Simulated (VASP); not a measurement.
Set up this calculation in VASP 6.6.1, as the native input.

| Item | Value |
| --- | --- |
| Task | single point |
| Functional | PBE |
| Potentials or basis | VASP PAW PBE potentials, release 64 (Cs_sv, Cl, O) |
| Cutoff | 520 eV |
| k mesh | 6 × 6 × 3 |
| Occupations | fermi-dirac, width 0.05 eV |
| Spin | no spin polarisation |
| Further INCAR settings | ALGO = Normal; EDIFF = 1e-07; NBANDS = 38 |

The structure of CsClO2 lies in POSCAR:

```
CsClO2
1.0
    3.3841850000     -3.4221460000      0.0000000000
    3.3841850000      3.4221460000      0.0000000000
    0.0000000000      0.0000000000      8.5735950000
Cs Cl O
2 2 4
Direct
    0.5000000000      0.5000000000      0.0000000000
    0.5000000000      0.5000000000      0.5000000000
    0.0241760000      0.9758240000      0.7500000000
    0.9758240000      0.0241760000      0.2500000000
    0.3487610000      0.0349920000      0.7500000000
    0.9650080000      0.6512390000      0.7500000000
    0.0349920000      0.3487610000      0.2500000000
    0.6512390000      0.9650080000      0.2500000000
```

The cell comes from a database or a generator and needn't be the stable form of this composition.

One way to write it, as run:

INCAR

```
SYSTEM = CsClO2
PREC = Accurate
ENCUT = 520
EDIFF = 1E-7
ISMEAR = -1
SIGMA = 0.05
LREAL = .False.
LASPH = .True.
NELM = 80
ALGO = Normal
ISIF = 2
LWAVE = .False.
LCHARG = .False.
GGA = PE
NBANDS = 38
```

KPOINTS

```
Automatic mesh
0
Gamma
  6 6 3
  0 0 0
```

Potentials or basis: VASP PAW PBE potentials, release 64 (Cs_sv, Cl, O).

Run with:

```sh
$ cat potpaw_PBE.64/Cs_sv/POTCAR potpaw_PBE.64/Cl/POTCAR potpaw_PBE.64/O/POTCAR > POTCAR
$ mpirun -np 1 vasp_std > vasp.out
```

It gave:

The pressure is 0.1 GPa, the largest force is 0.047 eV/Å and the band gap on the k mesh is 2.37 eV, indirect (least direct gap 2.65 eV).

Caveat: spin-orbit coupling is left out, which moves the levels of the heavy elements; an odd mesh through Γ misses points on the zone boundary, where band edges often lie.

Run time: 3.6 min on 1 thread of Intel(R) Xeon(R) Platinum 8259CL CPU @ 2.50GHz (Skylake/Cascade Lake), on a shared host, peak memory 0.37 GiB.
